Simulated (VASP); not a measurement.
Consider the following.

```yaml
crystal:
  lattice:
    - [0.00000, 2.62140, 2.62140]
    - [2.62140, 0.00000, 2.62140]
    - [2.62140, 2.62140, 0.00000]
  atoms:
    - { symbol: Eu, position: [0.00000, 0.00000, 0.00000] }
    - { symbol: O, position: [0.50000, 0.50000, 0.50000] }
```

Computed with PBE GGA, VASP's PBE PAW potentials (set 64) (plane waves; VASP). Run with 520 eV cut-off, 7×7×7 Γ-centred mesh, Gaussian smearing of 0.050 eV, potentials Eu_2 O.

The 4f electrons are frozen in the core of the lanthanide potential, so 4f levels, which can set the real gap, and their magnetism are missing.

### Question
Give the stress tensor in GPa (positive for a compressed cell).

### Answer

```
-12.09    0.00    0.00
  0.00  -12.09    0.00
  0.00    0.00  -12.09
```
The pressure is its mean diagonal, -12.09 GPa.

The compound is EuO in the rock salt structure. The cell was not relaxed at this level.
